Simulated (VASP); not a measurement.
A cell of Li₃N (alpha) near equilibrium:

```yaml
crystal:
  lattice:
    - [1.80605, -3.12816, 0.00000]
    - [1.80605, 3.12816, 0.00000]
    - [0.00000, 0.00000, 3.84757]
  atoms:
    - { symbol: Li, position: [0.33333, 0.66667, 0.00000] }
    - { symbol: Li, position: [0.66667, 0.33333, 0.00000] }
    - { symbol: Li, position: [0.00000, 0.00000, 0.50000] }
    - { symbol: N, position: [0.00000, 0.00000, 0.00000] }
```

Level of theory: PBEsol GGA, VASP's PBE PAW potentials (set 64) (plane waves; VASP 6.6.1).

```tsv
run	ΔE (meV/atom)	σxx	σyy	σzz	largest shear component, with its sign (GPa)	largest force (eV/Å)	gap (eV)
as it is	0.0	-0.27	-0.27	-0.11	0.00	0.000	1.08
after one change	0.6	-0.26	-0.29	-0.10	0.00	0.104	1.08
```
Stress is in GPa, positive when the cell is compressed; gaps are those on the k-mesh, and 0.00 means metallic.

Question: Which change was made?
(A) atom 4 (N) moved by 0.200 Å along y
(B) uniaxial strain of -0.5 % along x with the ions relaxed
(C) biaxial strain of -3.0 % in the yz plane
(D) atom 3 (Li) moved by -0.050 Å along y

Answer: D, atom 3 (Li) moved by -0.050 Å along y

The compound is Li3N in the alpha structure.
